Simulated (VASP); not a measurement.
Computed with PBE GGA, VASP's PBE PAW potentials (set 64) (plane waves; VASP).

VASP ran on this input.

### KPOINTS
```
Automatic mesh
0
Gamma
3 3 3
0 0 0
```

POSCAR:
```
Te2Os
1
    0.0000000000     3.3034820000     3.3034820000
    3.3034820000     0.0000000000     3.3034820000
    3.3034820000     3.3034820000     0.0000000000
Os Te
1 2
Direct
  0.0010840000  -0.0107560000  -0.0046240000
  0.2548300000   0.2449900000   0.2568460000
  0.7440860000   0.7657660000   0.7477770000
```

### INCAR
```
ALGO = Normal   # blocked Davidson
IBRION = 8   # DFPT with symmetry
SYSTEM = Te2Os
ISIF = 2   # forces and stress, cell fixed
LEPSILON = .True.
SIGMA = 0.05
LASPH = .True.
PREC = Accurate
LWAVE = .False.
LMAXMIX = 6
ISMEAR = -1   # Fermi-Dirac
LCHARG = .False.
EDIFF = 1E-8
NELM = 100
ENCUT = 300
LREAL = .False.   # projection in real space or not
GGA = PE   # PBE
NSW = 1
```

POTCAR, in this order: Os Te (PBE.64 set). Program: vasp_std.

The resulting files:

### OUTCAR
```
 ion  position               nearest neighbor table
   1  0.001  0.989  0.995-   3 2.78   2 2.82   3 2.84   2 2.84   2 2.85   3 2.87   2 2.94   3 2.96
  LATTYP: Found a face centered cubic cell.
 ALAT       =     6.6069640000
 Subroutine PRICEL returns:
 Original cell was already a primitive cell.
 Subroutine GETGRP returns: Found  1 space group operations
The static configuration has the point symmetry C_1 .
The dynamic configuration has the point symmetry C_1 .
 Subroutine INISYM returns: Found  1 space group operations
 Subroutine IBZKPT returns following result:
 Found     14 irreducible k-points:

 Following reciprocal coordinates:
            Coordinates               Weight
  0.000000  0.000000  0.000000      1.000000
  0.333333  0.000000  0.000000      2.000000
  0.000000  0.333333  0.000000      2.000000
  0.000000  0.000000  0.333333      2.000000
  0.333333  0.333333  0.333333      2.000000
  0.333333  0.333333  0.000000      2.000000
  0.000000  0.333333  0.333333      2.000000
  0.333333  0.000000  0.333333      2.000000
 -0.333333  0.333333  0.000000      2.000000
  0.000000 -0.333333  0.333333      2.000000
  0.333333  0.000000 -0.333333      2.000000
  0.333333  0.333333 -0.333333      2.000000
 -0.333333  0.333333 -0.333333      2.000000
  0.333333 -0.333333 -0.333333      2.000000
 Subroutine IBZKPT_HF returns following result:
   k-points           NKPTS =     14   k-points in BZ     NKDIM =     14   number of bands    NBANDS=     14
   number of dos      NEDOS =    301   number of ions     NIONS =      3
   total plane-waves  NPLWV =  21952
   dimension x,y,z NGX =    28 NGY =   28 NGZ =   28
   dimension x,y,z NGXF=    56 NGYF=   56 NGZF=   56
   ions per type =               1   2
   PREC   = accura    normal or accurate (medium, high low for compatibility)
   ISTART =      0    job   : 0-new  1-cont  2-samecut
   ICHARG =      2    charge: 1-file 2-atom 10-const
   ISPIN  =      1    spin polarized calculation?
   LNONCOLLINEAR =      F non collinear calculations
   LSORBIT =      F    spin-orbit coupling
   INIWAV =      1    electr: 0-lowe 1-rand  2-diag
   ENCUT  =  300.0 eV  22.05 Ry    4.70 a.u.   6.60  6.60  6.60*2*pi/ulx,y,z
   NELM   =    100;   NELMIN=  2; NELMDL= -5     # of ELM steps
   EDIFF  = 0.1E-07   stopping-criterion for ELM
   LREAL  =      F    real-space projection
   NLSPLINE    = F    spline interpolate recip. space projectors
   LMAXMIX     =    6 max onsite mixed and CHGCAR
   VOSKOWN=      0    Vosko Wilk Nusair interpolation
   EDIFFG = 0.1E-06   stopping-criterion for IOM
   NSW    =      1    number of steps for IOM
   NBLOCK =      1;   KBLOCK =      1    inner block; outer block
   IBRION =      8    ionic relax: 0-MD 1-quasi-New 2-CG
   NFREE  =      0    steps in history (QN), initial steepest desc. (CG)
   ISIF   =      2    stress and relaxation
   ISYM   =      2    0-nonsym 1-usesym 2-fastsym
   TEIN   =    0.0    initial temperature
   TEBEG  =    0.0;   TEEND  =   0.0 temperature during run
   SMASS  =  -3.00    Nose mass-parameter (am)
   PSTRESS=    0.0 pullay stress
   NELECT =      20.0000    total number of electrons
   EFERMI =   0.00;   METHOD = LEGACY
   ISMEAR =    -1;   SIGMA  =   0.05  broadening in eV -4-tet -1-fermi 0-gaus
   IALGO  =     38    algorithm
   LDIAG  =      T    sub-space diagonalisation (order eigenvalues)
   IMIX   =      4    mixing-type and parameters
     AMIX     =   0.40;   BMIX     =  1.00
     AMIX_MAG =   1.60;   BMIX_MAG =  1.00
     AMIN     =   0.10
   GGA     = PE    functional components
   VOSKOWN =     0    Vosko Wilk Nusair interpolation
   LHFCALC =     F    Hartree Fock is set to
   LHFONE  =     F    Hartree Fock one center treatment
   AEXX    =    0.0000 exact exchange contribution
...
```

**OSZICAR**
```
...
 Linear response progress:
  Degree of freedom:   4/  9
       N       E                     dE             d eps       ncg     rms          rms(c)
RMM:   1    -0.472865229137E-01   -0.47287E-01    0.45251E-02   958   0.129E+00
RMM:   2    -0.454414102440E-01    0.18451E-02   -0.34277E-03   625   0.382E-01    0.107E-01
RMM:   3    -0.453808034725E-01    0.60607E-04   -0.28875E-04   645   0.835E-02    0.732E-02
RMM:   4    -0.453611080018E-01    0.19695E-04   -0.35265E-05   640   0.415E-02    0.488E-02
RMM:   5    -0.453164810005E-01    0.44627E-04   -0.42045E-05   611   0.310E-02    0.837E-03
RMM:   6    -0.453120178673E-01    0.44631E-05   -0.23542E-06   671   0.546E-03    0.394E-03
RMM:   7    -0.453108503963E-01    0.11675E-05   -0.50703E-07   649   0.168E-03    0.118E-03
RMM:   8    -0.453106212309E-01    0.22917E-06   -0.10961E-07   687   0.514E-04    0.352E-04
RMM:   9    -0.453106483458E-01   -0.27115E-07   -0.29460E-08   692   0.168E-04    0.860E-05
RMM:  10    -0.453106947493E-01   -0.46403E-07   -0.23556E-08   683   0.553E-05    0.184E-05
RMM:  11    -0.453106989948E-01   -0.42455E-08   -0.19814E-10   701   0.201E-05    0.425E-06
 Linear response progress:
  Degree of freedom:   5/  9
       N       E                     dE             d eps       ncg     rms          rms(c)
RMM:   1    -0.471305489347E-01   -0.47131E-01    0.45674E-02   941   0.129E+00
RMM:   2    -0.456796430511E-01    0.14509E-02   -0.35205E-03   625   0.383E-01    0.130E-01
RMM:   3    -0.456946842098E-01   -0.15041E-04   -0.47205E-04   627   0.120E-01    0.946E-02
RMM:   4    -0.456157548839E-01    0.78929E-04   -0.11516E-04   614   0.647E-02    0.653E-02
RMM:   5    -0.456086690847E-01    0.70858E-05   -0.30222E-05   613   0.339E-02    0.710E-03
RMM:   6    -0.456007102808E-01    0.79588E-05   -0.21418E-06   669   0.647E-03    0.413E-03
RMM:   7    -0.455978913000E-01    0.28190E-05   -0.54922E-07   635   0.214E-03    0.125E-03
RMM:   8    -0.455976242960E-01    0.26700E-06   -0.12188E-06   672   0.729E-04    0.314E-04
RMM:   9    -0.455979448708E-01   -0.32057E-06   -0.10228E-06   672   0.258E-04    0.917E-05
RMM:  10    -0.455979998909E-01   -0.55020E-07   -0.21514E-07   661   0.103E-04    0.255E-05
RMM:  11    -0.455980482387E-01   -0.48348E-07   -0.55304E-08   646   0.521E-05    0.789E-06
RMM:  12    -0.455980509217E-01   -0.26830E-08   -0.16288E-08   678   0.204E-05    0.505E-06
 Linear response progress:
  Degree of freedom:   6/  9
       N       E                     dE             d eps       ncg     rms          rms(c)
RMM:   1    -0.472423837796E-01   -0.47242E-01    0.45604E-02   954   0.129E+00
RMM:   2    -0.455321494183E-01    0.17102E-02   -0.32219E-03   622   0.384E-01    0.111E-01
RMM:   3    -0.455112413095E-01    0.20908E-04   -0.25339E-04   642   0.784E-02    0.735E-02
RMM:   4    -0.455075696443E-01    0.36717E-05   -0.26391E-05   636   0.405E-02    0.280E-02
RMM:   5    -0.454831376733E-01    0.24432E-04   -0.34023E-05   622   0.238E-02    0.874E-03
RMM:   6    -0.454773085763E-01    0.58291E-05   -0.22587E-07   671   0.563E-03    0.368E-03
RMM:   7    -0.454748586353E-01    0.24499E-05    0.92096E-08   651   0.180E-03    0.984E-04
RMM:   8    -0.454747005606E-01    0.15807E-06   -0.99821E-08   692   0.514E-04    0.322E-04
RMM:   9    -0.454747190167E-01   -0.18456E-07   -0.87075E-08   680   0.175E-04    0.719E-05
RMM:  10    -0.454747746049E-01   -0.55588E-07   -0.24982E-08   681   0.572E-05    0.164E-05
RMM:  11    -0.454747737564E-01    0.84844E-09   -0.29540E-08   693   0.266E-05    0.560E-06
 Linear response progress:
  Degree of freedom:   7/  9
       N       E                     dE             d eps       ncg     rms          rms(c)
RMM:   1    -0.473110119712E-01   -0.47311E-01    0.44653E-02   957   0.129E+00
RMM:   2    -0.454705633369E-01    0.18404E-02   -0.35810E-03   624   0.385E-01    0.111E-01
RMM:   3    -0.454257110225E-01    0.44852E-04   -0.54443E-04   631   0.122E-01    0.876E-02
RMM:   4    -0.453395002788E-01    0.86211E-04   -0.83113E-05   628   0.624E-02    0.587E-02
RMM:   5    -0.452757111408E-01    0.63789E-04   -0.15360E-05   629   0.280E-02    0.870E-03
RMM:   6    -0.452737446325E-01    0.19665E-05   -0.23533E-06   668   0.553E-03    0.436E-03
RMM:   7    -0.452729827905E-01    0.76184E-06   -0.34714E-07   653   0.184E-03    0.130E-03
RMM:   8    -0.452727993657E-01    0.18342E-06   -0.55714E-07   661   0.693E-04    0.303E-04
RMM:   9    -0.452727553078E-01    0.44058E-07   -0.10982E-07   689   0.236E-04    0.691E-05
RMM:  10    -0.452727842418E-01   -0.28934E-07   -0.31689E-08   652   0.932E-05    0.261E-05
RMM:  11    -0.452728017999E-01   -0.17558E-07    0.61675E-08   653   0.544E-05    0.731E-06
RMM:  12    -0.452728027447E-01   -0.94482E-09    0.23425E-08   695   0.165E-05    0.437E-06
 Linear response progress:
  Degree of freedom:   8/  9
       N       E                     dE             d eps       ncg     rms          rms(c)
RMM:   1    -0.471572195441E-01   -0.47157E-01    0.45984E-02   940   0.129E+00
RMM:   2    -0.457005401439E-01    0.14567E-02   -0.35132E-03   621   0.383E-01    0.111E-01
RMM:   3    -0.457549694640E-01   -0.54429E-04   -0.26840E-04   635   0.904E-02    0.753E-02
RMM:   4    -0.456870243226E-01    0.67945E-04   -0.99339E-05   634   0.493E-02    0.520E-02
RMM:   5    -0.457198349506E-01   -0.32811E-04   -0.20625E-05   603   0.349E-02    0.767E-03
RMM:   6    -0.457078226534E-01    0.12012E-04   -0.57498E-07   664   0.669E-03    0.403E-03
RMM:   7    -0.457039455507E-01    0.38771E-05   -0.13622E-07   640   0.211E-03    0.113E-03
RMM:   8    -0.457041902099E-01   -0.24466E-06   -0.18143E-07   679   0.652E-04    0.287E-04
RMM:   9    -0.457047080450E-01   -0.51784E-06    0.92613E-08   675   0.229E-04    0.918E-05
RMM:  10    -0.457047245130E-01   -0.16468E-07    0.13651E-07   648   0.103E-04    0.248E-05
RMM:  11    -0.457047563086E-01   -0.31796E-07    0.43147E-08   678   0.388E-05    0.653E-06
RMM:  12    -0.457047671708E-01   -0.10862E-07   -0.46422E-09   659   0.196E-05    0.489E-06
RMM:  13    -0.457047725034E-01   -0.53326E-08   -0.30089E-09   664   0.639E-06    0.998E-07
 Linear response progress:
  Degree of freedom:   9/  9
       N       E                     dE             d eps       ncg     rms          rms(c)
RMM:   1    -0.472540247096E-01   -0.47254E-01    0.45088E-02   953   0.129E+00
RMM:   2    -0.455620580417E-01    0.16920E-02   -0.34228E-03   626   0.387E-01    0.112E-01
RMM:   3    -0.455180459943E-01    0.44012E-04   -0.43805E-04   640   0.112E-01    0.841E-02
RMM:   4    -0.454650550531E-01    0.52991E-04   -0.63109E-05   626   0.570E-02    0.588E-02
RMM:   5    -0.454183940383E-01    0.46661E-04   -0.21869E-05   615   0.306E-02    0.738E-03
RMM:   6    -0.454153190463E-01    0.30750E-05   -0.27718E-06   666   0.590E-03    0.427E-03
RMM:   7    -0.454138092979E-01    0.15097E-05   -0.36846E-07   658   0.193E-03    0.130E-03
RMM:   8    -0.454133015732E-01    0.50772E-06   -0.63195E-08   669   0.666E-04    0.310E-04
RMM:   9    -0.454133428469E-01   -0.41274E-07   -0.82506E-08   688   0.200E-04    0.879E-05
RMM:  10    -0.454133913801E-01   -0.48533E-07   -0.30751E-08   661   0.809E-05    0.183E-05
RMM:  11    -0.454134148785E-01   -0.23498E-07   -0.36945E-08   668   0.373E-05    0.599E-06
RMM:  12    -0.454134133995E-01    0.14790E-08   -0.26784E-08   671   0.155E-05    0.399E-06
 Linear response finished
```

### OUTCAR
```
------------------------ aborting loop because EDIFF is reached ----------------------------------------

 HEAD OF MICROSCOPIC STATIC DIELECTRIC TENSOR (INDEPENDENT PARTICLE, excluding Hartree and local field effects)
 ------------------------------------------------------
         547.030491   -58.780931    49.927304
         -23.991696  1287.100895   -40.923936
          -4.781616   -52.905738   785.262753
 ------------------------------------------------------

 MACROSCOPIC STATIC DIELECTRIC TENSOR (including local field effects in DFT)
 ------------------------------------------------------
         506.723468   -72.565469    19.030322
         -40.886617  1238.221604   -60.846142
         -29.002047   -70.378297   731.258963
 ------------------------------------------------------

 PIEZOELECTRIC TENSOR (including local field effects)  for field in x, y, z        (e  Angst)
          XX          YY          ZZ          XY          YZ          ZX
  --------------------------------------------------------------------------------
  x     5.37957     0.42340     2.53808   -15.85499    -2.67415   -25.33448
  y    -5.62316    15.00077    -1.54524   -17.37222   -25.35818    -0.03642
  z     5.24654     0.53840     6.23213    -3.46931   -16.05547   -27.25094

 PIEZOELECTRIC TENSOR (including local field effects)  for field in x, y, z        (C/m^2)
          XX          YY          ZZ          XY          YZ          ZX
  --------------------------------------------------------------------------------
  x     1.19540     0.09408     0.56399    -3.52315    -0.59423    -5.62959
  y    -1.24953     3.33333    -0.34337    -3.86029    -5.63486    -0.00809
  z     1.16584     0.11964     1.38485    -0.77092    -3.56770    -6.05545

 BORN EFFECTIVE CHARGES (including local field effects) (in |e|, cummulative output)
 ---------------------------------------------------------------------------------
 ion    1
    1    10.40730    -1.58185    -0.56896
    2    -0.59542    45.64865    -1.20893
    3     1.07889    -2.59810    24.48223
 ion    2
    1    -4.60517     2.58664     1.43437
    2     2.58133   -23.36201     2.27035
    3     0.55425     3.27464   -11.50615
 ion    3
    1    -5.80213    -1.00480    -0.86541
    2    -1.98591   -22.28664    -1.06142
    3    -1.63314    -0.67653   -12.97608

   1 f  =    4.445962 THz    27.934803 2PiTHz  148.301330 cm-1    18.387013 meV
             X         Y         Z           dx          dy          dz
      6.556156  3.291788  3.271531     0.021928   -0.011587    0.003181
      1.657806  1.690312  1.651146     0.542100    0.047472   -0.436936
      4.999962  4.928343  4.987769    -0.568905   -0.033464    0.433085

   2 f  =    4.340593 THz    27.272747 2PiTHz  144.786583 cm-1    17.951240 meV
             X         Y         Z           dx          dy          dz
      6.556156  3.291788  3.271531     0.132906    0.046386    0.124163
      1.657806  1.690312  1.651146     0.153430    0.508286    0.279276
      4.999962  4.928343  4.987769    -0.315877   -0.565093   -0.431010

   3 f  =    3.866101 THz    24.291431 2PiTHz  128.959260 cm-1    15.988903 meV
             X         Y         Z           dx          dy          dz
      6.556156  3.291788  3.271531    -0.014462   -0.091085   -0.001597
      1.657806  1.690312  1.651146    -0.348422    0.495957   -0.412729
      4.999962  4.928343  4.987769     0.365958   -0.384561    0.414684

   4 f  =    3.345564 THz    21.020796 2PiTHz  111.595988 cm-1    13.836133 meV
             X         Y         Z           dx          dy          dz
      6.556156  3.291788  3.271531     0.741779    0.040046   -0.067905
      1.657806  1.690312  1.651146    -0.518207   -0.105732   -0.017990
      4.999962  4.928343  4.987769    -0.387161    0.056820    0.101912

   5 f  =    2.585502 THz    16.245185 2PiTHz   86.243049 cm-1    10.692770 meV
             X         Y         Z           dx          dy          dz
      6.556156  3.291788  3.271531    -0.035747   -0.130341   -0.731393
      1.657806  1.690312  1.651146     0.078328    0.169946    0.523089
      4.999962  4.928343  4.987769    -0.033417   -0.010721    0.370037

   6 f  =    1.411958 THz     8.871592 2PiTHz   47.097839 cm-1     5.839385 meV
             X         Y         Z           dx          dy          dz
      6.556156  3.291788  3.271531    -0.055107    0.737449   -0.133573
      1.657806  1.690312  1.651146    -0.001174   -0.408477    0.018025
      4.999962  4.928343  4.987769     0.072433   -0.491748    0.145084

   7 f/i=    0.000653 THz     0.004105 2PiTHz    0.021791 cm-1     0.002702 meV
             X         Y         Z           dx          dy          dz
      6.556156  3.291788  3.271531    -0.031477    0.652757   -0.001555
      1.657806  1.690312  1.651146    -0.025726    0.534595   -0.001260
      4.999962  4.928343  4.987769    -0.025917    0.534590   -0.001336

   8 f/i=    0.001804 THz     0.011334 2PiTHz    0.060173 cm-1     0.007460 meV
             X         Y         Z           dx          dy          dz
      6.556156  3.291788  3.271531     0.102824    0.003173   -0.645377
      1.657806  1.690312  1.651146     0.083628    0.002826   -0.528674
      4.999962  4.928343  4.987769     0.083689    0.002991   -0.528579

   9 f/i=    0.003587 THz     0.022540 2PiTHz    0.119660 cm-1     0.014836 meV
             X         Y         Z           dx          dy          dz
      6.556156  3.291788  3.271531     0.644618    0.029888    0.103288
      1.657806  1.690312  1.651146     0.528070    0.026542    0.083541
      4.999962  4.928343  4.987769     0.527930    0.026630    0.083336

 MACROSCOPIC STATIC DIELECTRIC TENSOR IONIC CONTRIBUTION
 ------------------------------------------------------
          68.125915  -274.412373    28.485354
        -274.412373  5617.475036  -743.389865
          28.485354  -743.389865   586.912607
 ------------------------------------------------------

 ELASTIC MODULI CONTR FROM IONIC RELAXATION (kBar)
 Direction    XX          YY          ZZ          XY          YZ          ZX
 --------------------------------------------------------------------------------
 XX          -7.6176     -0.3204     -4.5072     -4.4711    -13.2042     -7.6452
...
```
(Selected blocks of OUTCAR.)

**OUTCAR**
```
 val. band max:        8.1945838150   @ k =   0.0000   0.3333   0.0000

 cond. band min:       8.2935784601   @ k =   0.3333   0.3333   0.3333


 Fermi energy:         8.2053244231

 k-point     1 :       0.0000    0.0000    0.0000
  band No.  band energies     occupation
      1      -6.0375      2.00000
      2      -1.1128      2.00000
      3       2.5757      2.00000
      4       2.6009      2.00000
      5       2.7086      2.00000
      6       6.1351      2.00000
      7       6.1673      2.00000
      8       7.9885      1.97416
      9       8.0128      1.95834
     10       8.1235      1.67390
     11      10.0475      0.00000
     12      10.0756      0.00000
     13      10.1845      0.00000
     14      11.0430      0.00000

 k-point     2 :       0.3333    0.0000    0.0000
  band No.  band energies     occupation
      1      -5.0696      2.00000
      2      -2.8730      2.00000
      3       3.2074      2.00000
      4       3.2287      2.00000
      5       4.3090      2.00000
      6       5.0813      2.00000
      7       5.2364      2.00000
      8       5.3743      2.00000
      9       6.8357      2.00000
     10       7.0239      2.00000
     11       8.3251      0.16688
     12      10.0052      0.00000
     13      10.1991      0.00000
     14      12.2009      0.00000

 k-point     3 :       0.0000    0.3333    0.0000
  band No.  band energies     occupation
      1      -5.1184      2.00000
      2      -2.8169      2.00000
      3       3.0565      2.00000
      4       3.0831      2.00000
      5       4.5688      2.00000
      6       5.0971      2.00000
      7       5.3934      2.00000
      8       5.4499      2.00000
      9       6.8971      2.00000
     10       6.9657      2.00000
     11       8.1946      1.10699
     12      10.0827      0.00000
     13      10.1518      0.00000
     14      12.0258      0.00000

 k-point     4 :       0.0000    0.0000    0.3333
  band No.  band energies     occupation
...
```

At this cut-off the stress carries a Pulay error, which pulls relaxed volumes low. The bands are partly filled at the Fermi level, so this is a metal, and the printed band maximum and minimum do not mark a gap. The static dielectric tensors, Born charges and piezoelectric tensors therefore have no physical meaning here, though VASP prints them without complaint. Tensors are in the Cartesian frame of the cell as typed. Unless said otherwise, spin-orbit coupling is left out, though it shifts the bands of the heavy elements here.

The structure was generated: Te2Os was put into an ordered model structure, which need not be its known phase. The cell was not relaxed at this level, atoms are displaced from their ideal sites. Forces remain on them, so the frequencies are not those of an equilibrium structure. The k-mesh is coarse (spacing up to 0.55 per Å, 2π included), so the numbers may not be converged in it. The run is one of a series of settings (EDIFF = 1E-8, IBRION = 8, LEPSILON = .TRUE., NSW = 1 against the base run), some of them coarse on purpose.
